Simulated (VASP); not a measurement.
A periodic (001) film of GaN (zinc blende) under biaxial in-plane strain, normal axis and ions relaxed with PBEsol. Gaps from mBJ in VASP (PAW), over mesh and path in the film cell's folded zone.

```json
[
 {"strain (%)": "-1", "gap (eV)": "2.935"},
 {"strain (%)": "+0", "gap (eV)": "2.907"},
 {"strain (%)": "+1", "gap (eV)": "2.793"}
]
```

Take the slope on the side of compression and predict the gap at -3 %.

The slope is -0.028 eV per cent, which gives 2.907 + (-0.028)(-3) = 2.99 eV. The run gave 2.97 eV, -0.02 eV from the line.

The compound is GaN in the zinc blende structure, a metastable form; wurtzite is the usual one.
